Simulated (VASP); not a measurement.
A VASP 6.6.1 single-point calculation on AgF

INCAR

```
SIGMA = 0.02
IBRION = -1
LASPH = .TRUE.
NSW = 0
NBANDS = 16
PREC = Accurate
LDAU = .TRUE.
LMAXMIX = 4
LWAVE = .FALSE.
NELECT = 17
LDAUTYPE = 2
LDAUJ = 0 0
GGA = PE
LREAL = .FALSE.
ISMEAR = -1
EDIFF = 1E-7
NELM = 92
ISIF = 2
ENCUT = 520
LCHARG = .FALSE.
LDAUL = 2 -1
LDAUU = 5.0 0
```

KPOINTS

```
KPOINTS created by Atomic Simulation Environment
0
Gamma
8 8 8
0 0 0
```

POSCAR

```
Ag F
 1.0000000000000000
     0.0000000000000000    2.8078905514999999    2.3239376654999999
     2.8078905514999999    0.0000000000000000    2.3239376654999999
     2.8078905514999999    2.8078905514999999    0.0000000000000000
 Ag  F
   1   1
Cartesian
  0.0000000000000000  0.0000000000000000  0.0000000000000000
  1.4039452757499999  1.4039452757499999  1.1619688327500000
```

The recommended PBE PAW datasets give the neutral cell 18 valence electrons.

Command

```
mpirun -np 1 vasp_std
```

Predict the outcome of this run.

It converged. Results: pressure -39.3 GPa.

OSZICAR

```
N       E                     dE             d eps       ncg     rms          rms(c)
DAV:   1     0.955682886448E+02    0.95568E+02   -0.83779E+03  1928   0.942E+02
DAV:   2    -0.273347064324E+01   -0.98302E+02   -0.90412E+02  2208   0.235E+02
DAV:   3    -0.534355000122E+01   -0.26101E+01   -0.25938E+01  2296   0.404E+01
DAV:   4    -0.535543317388E+01   -0.11883E-01   -0.11883E-01  2384   0.292E+00
DAV:   5    -0.535553101733E+01   -0.97843E-04   -0.97843E-04  2344   0.267E-01    0.682E+00
DAV:   6    -0.511328415232E+01    0.24225E+00   -0.39457E+00  1936   0.257E+01    0.747E+00
DAV:   7    -0.485382818940E+01    0.25946E+00   -0.73909E-01  1984   0.128E+01    0.330E+00
DAV:   8    -0.487273688264E+01   -0.18909E-01   -0.93868E-02  2136   0.311E+00    0.120E+00
DAV:   9    -0.488024071840E+01   -0.75038E-02   -0.12069E-02  2064   0.117E+00    0.323E-01
DAV:  10    -0.488310886686E+01   -0.28681E-02   -0.17956E-03  2280   0.497E-01    0.223E-01
DAV:  11    -0.488549472150E+01   -0.23859E-02   -0.42518E-03  1944   0.858E-01    0.594E-02
DAV:  12    -0.488558944888E+01   -0.94727E-04   -0.64799E-04  2528   0.244E-01    0.416E-02
DAV:  13    -0.488558961537E+01   -0.16649E-06   -0.19796E-05  2048   0.469E-02    0.173E-02
DAV:  14    -0.488559030125E+01   -0.68588E-06   -0.84715E-06  2360   0.401E-02    0.528E-03
DAV:  15    -0.488559068665E+01   -0.38540E-06   -0.12341E-06  1984   0.181E-02    0.183E-03
DAV:  16    -0.488559076975E+01   -0.83098E-07   -0.14871E-07  1888   0.431E-03
   1 F= -.48855908E+01 E0= -.48829119E+01  d E =-.535776E-02
```

The cell is charged and sits in a uniform background.

On sound settings PBE gives a gap of 0.02 eV on its mesh and a pressure of 3.9 GPa for the intended cell.

The VASP run behind this (2 atoms in its input) needed 35 s of wall time on one MPI rank of Intel Xeon Platinum 8488C. The host was shared with other jobs, which can slow a run.
